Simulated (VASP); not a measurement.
Method: PBE GGA, VASP's PBE PAW potentials (set 64) (plane waves; VASP 6.6.1).

The input files of a VASP run:

POSCAR:
```
TiS2
1.0
  1.7391000000  -3.0122100000   0.0000000000
  1.7391000000   3.0122100000   0.0000000000
  0.0000000000   0.0000000000   5.8140000000
Ti S
1 2
direct
  0.0000000000   0.0000000000   0.0000000000
  0.3333330000   0.6666670000   0.2500000000
  0.6666670000   0.3333330000   0.7500000000
```

**INCAR**
```
! general
SYSTEM  = TiS2
PREC    = Accurate
ENCUT   = 400   ! plane-wave cut-off (eV)
LREAL   = F
LASPH   = T

! electronic loop
EDIFF   = 1E-6
NELM    = 100
ALGO    = Normal
LMAXMIX = 4   ! l cut-off of mixed one-centre charges

! smearing
ISMEAR  = 1   ! Methfessel-Paxton
SIGMA   = 0.02   ! width (eV)

! functional
GGA     = PE

! ions
ISIF    = 2   ! forces and stress, cell fixed

! output
LWAVE   = F
LCHARG  = F
```

**KPOINTS**
```
Automatic mesh
0
Gamma
9 9 5
0 0 0
```

POTCAR, in this order: Ti_sv S (PBE.64 set). Program: vasp_std.

What VASP printed:

File OSZICAR:
```
       N       E                     dE             d eps       ncg     rms          rms(c)
DAV:   1     0.182826104826E+03    0.18283E+03   -0.10406E+04  1600   0.124E+03
DAV:   2    -0.548072949703E+01   -0.18831E+03   -0.18584E+03  1784   0.340E+02
DAV:   3    -0.236161542575E+02   -0.18135E+02   -0.17976E+02  2528   0.100E+02
DAV:   4    -0.240339913244E+02   -0.41784E+00   -0.41767E+00  2112   0.157E+01
DAV:   5    -0.240513041560E+02   -0.17313E-01   -0.17312E-01  2544   0.269E+00    0.140E+01
DAV:   6    -0.212894405372E+02    0.27619E+01   -0.49126E+01  2312   0.527E+01    0.127E+01
DAV:   7    -0.202888751289E+02    0.10006E+01   -0.30063E+01  2296   0.368E+01    0.593E+00
DAV:   8    -0.199474738559E+02    0.34140E+00   -0.53420E+00  2064   0.174E+01    0.320E+00
DAV:   9    -0.198748799536E+02    0.72594E-01   -0.47224E-01  2048   0.534E+00    0.819E-01
DAV:  10    -0.198734428716E+02    0.14371E-02   -0.47725E-02  2120   0.170E+00    0.446E-01
DAV:  11    -0.198796577334E+02   -0.62149E-02   -0.60882E-02  2376   0.159E+00    0.619E-01
DAV:  12    -0.198734405118E+02    0.62172E-02   -0.41081E-02  2352   0.135E+00    0.543E-02
DAV:  13    -0.198734852752E+02   -0.44763E-04   -0.37253E-04  1720   0.155E-01    0.259E-02
DAV:  14    -0.198734928271E+02   -0.75519E-05   -0.22117E-05  2104   0.358E-02    0.102E-02
DAV:  15    -0.198734929709E+02   -0.14380E-06   -0.20925E-05  2360   0.241E-02    0.380E-03
DAV:  16    -0.198734928743E+02    0.96623E-07   -0.14051E-06  1208   0.974E-03
   1 F= -.19873493E+02 E0= -.19873470E+02  d E =-.688490E-04
```

File OUTCAR:
```
------------------------ aborting loop because EDIFF is reached ----------------------------------------
  FORCE on cell =-STRESS in cart. coord.  units (eV):
  Direction    XX          YY          ZZ          XY          YZ          ZX
  --------------------------------------------------------------------------------------
  Total       -1.9583194     -1.9583200     -1.6106876      0.0000000     -0.0000000      0.0000000
  in kB      -51.5085451    -51.5085601    -42.3649873      0.0000000     -0.0000000      0.0000000
  external PRESSURE =     -48.4606975 kB  Pullay stress =       0.0000000 kB
  volume of cell :       60.91
      direct lattice vectors                 reciprocal lattice vectors
     1.739100000 -3.012210000  0.000000000     0.287505031 -0.165991083  0.000000000
     1.739100000  3.012210000  0.000000000     0.287505031  0.165991083  0.000000000
     0.000000000  0.000000000  5.814000000     0.000000000  0.000000000  0.171998624
  FREE ENERGIE OF THE ION-ELECTRON SYSTEM (eV)
  ---------------------------------------------------
  free  energy   TOTEN  =       -19.8734928743 eV

  energy  without entropy=      -19.8734240253  energy(sigma->0) =      -19.87346992
```
(Selected blocks of OUTCAR.)

The compound is TiS2 in the 1T layered structure. The cell was not relaxed at this level. The run is one of a series of settings (SIGMA = 0.02 against the base run), some of them coarse on purpose.
